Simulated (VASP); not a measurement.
All values below come from PBE GGA, VASP's PBE PAW potentials (set 64) (plane waves; VASP).

The input files of a VASP run:

### INCAR
```
! general
SYSTEM = LiCl
PREC   = Accurate
ENCUT  = 400
LREAL  = .FALSE.   ! projection in real space or not
LASPH  = .TRUE.

! electronic loop
EDIFF  = 1E-6   ! SCF stop (eV)
NELM   = 100
ALGO   = Normal   ! blocked Davidson

! smearing
ISMEAR = -1
SIGMA  = 0.01   ! width (eV)

! functional
GGA    = PE   ! PBE

! ions
ISIF   = 2

! output
LWAVE  = .FALSE.
LCHARG = .FALSE.
```

File POSCAR:
```
LiCl
1
    0.0000000000     2.5949290000     2.5949290000
    2.5949290000     0.0000000000     2.5949290000
    2.5949290000     2.5949290000     0.0000000000
Li Cl
1 1
Direct
 -0.0098460000   0.0193170000   0.0036700000
  0.5098460000   0.4806830000   0.4963300000
```

File KPOINTS:
```
Automatic mesh
0
gamma
 7 7 7
```

POTCAR, in this order: Li_sv Cl (PBE.64 set). Program: vasp_std.

The resulting files:

OSZICAR:
```
       N       E                     dE             d eps       ncg     rms          rms(c)
DAV:   1     0.366354602810E+02    0.36635E+02   -0.36614E+03  3104   0.843E+02
DAV:   2    -0.585089644817E+01   -0.42486E+02   -0.41119E+02  4128   0.150E+02
DAV:   3    -0.746357628464E+01   -0.16127E+01   -0.16107E+01  3894   0.347E+01
DAV:   4    -0.749966813749E+01   -0.36092E-01   -0.36054E-01  4706   0.514E+00
DAV:   5    -0.750002519578E+01   -0.35706E-03   -0.35705E-03  3928   0.467E-01    0.238E+00
DAV:   6    -0.741346606481E+01    0.86559E-01   -0.20077E-01  3338   0.259E+00    0.169E+00
DAV:   7    -0.741989471943E+01   -0.64287E-02   -0.62736E-02  4129   0.162E+00    0.933E-01
DAV:   8    -0.742546639201E+01   -0.55717E-02   -0.10185E-02  3431   0.851E-01    0.148E-01
DAV:   9    -0.742545986168E+01    0.65303E-05   -0.39429E-04  4044   0.177E-01    0.484E-02
DAV:  10    -0.742554615385E+01   -0.86292E-04   -0.12453E-04  3399   0.989E-02    0.223E-02
DAV:  11    -0.742554883090E+01   -0.26771E-05   -0.87032E-06  4369   0.276E-02    0.621E-03
DAV:  12    -0.742554892747E+01   -0.96575E-07   -0.44261E-07  2451   0.629E-03
   1 F= -.74255489E+01 E0= -.74255489E+01  d E =-.109281E-10
```

OUTCAR:
```
------------------------ aborting loop because EDIFF is reached ----------------------------------------
  FORCE on cell =-STRESS in cart. coord.  units (eV):
  Direction    XX          YY          ZZ          XY          YZ          ZX
  --------------------------------------------------------------------------------------
  Total       -0.2614986     -0.3695866     -0.3583879      0.0007222     -0.0000816     -0.0008932
  in kB      -11.9887376    -16.9441703    -16.4307535      0.0331080     -0.0037405     -0.0409479
  external PRESSURE =     -15.1212205 kB  Pullay stress =       0.0000000 kB
  volume of cell :       34.95
      direct lattice vectors                 reciprocal lattice vectors
     0.000000000  2.594929000  2.594929000    -0.192683499  0.192683499  0.192683499
     2.594929000  0.000000000  2.594929000     0.192683499 -0.192683499  0.192683499
     2.594929000  2.594929000  0.000000000     0.192683499  0.192683499 -0.192683499
  FREE ENERGIE OF THE ION-ELECTRON SYSTEM (eV)
  ---------------------------------------------------
  free  energy   TOTEN  =        -7.4255489275 eV

  energy  without entropy=       -7.4255489275  energy(sigma->0) =       -7.42554893
```
(Selected blocks of OUTCAR.)

File OUTCAR:
```
 val. band max:        0.3391565198   @ k =   0.0000   0.0000   0.0000

 cond. band min:       6.6096219329   @ k =   0.0000   0.0000   0.0000


 Fermi energy:         0.5317052847

 k-point     1 :       0.0000    0.0000    0.0000
  band No.  band energies     occupation
      1     -43.3174      2.00000
      2     -12.9431      2.00000
      3       0.3157      2.00000
      4       0.3324      2.00000
      5       0.3392      2.00000
      6       6.6096      0.00000
      7      12.1368      0.00000
      8      12.1563      0.00000
      9      12.2334      0.00000

 k-point     2 :       0.1429    0.0000    0.0000
  band No.  band energies     occupation
      1     -43.3175      2.00000
      2     -12.8547      2.00000
      3      -0.2969      2.00000
      4       0.2722      2.00000
      5       0.2883      2.00000
      6       7.1236      0.00000
      7      11.2915      0.00000
      8      11.9357      0.00000
      9      12.0051      0.00000

 k-point     3 :       0.0000    0.1429    0.0000
  band No.  band energies     occupation
      1     -43.3175      2.00000
      2     -12.8545      2.00000
      3      -0.2880      2.00000
      4       0.2673      2.00000
      5       0.2828      2.00000
      6       7.1315      0.00000
      7      11.2726      0.00000
      8      11.9100      0.00000
      9      11.9824      0.00000

 k-point     4 :       0.0000    0.0000    0.1429
  band No.  band energies     occupation
      1     -43.3175      2.00000
      2     -12.8547      2.00000
      3      -0.2996      2.00000
      4       0.2810      2.00000
      5       0.2827      2.00000
      6       7.1211      0.00000
      7      11.2976      0.00000
      8      11.9445      0.00000
      9      12.0095      0.00000

 k-point     5 :       0.1429    0.1429    0.1429
  band No.  band energies     occupation
      1     -43.3175      2.00000
      2     -12.8546      2.00000
      3      -0.2944      2.00000
...
```

At this cut-off the stress carries a Pulay error, which pulls relaxed volumes low.

The structure is a typed LiCl crystal (Fm-3m). The cell was not relaxed at this level, atoms are displaced from their ideal sites.
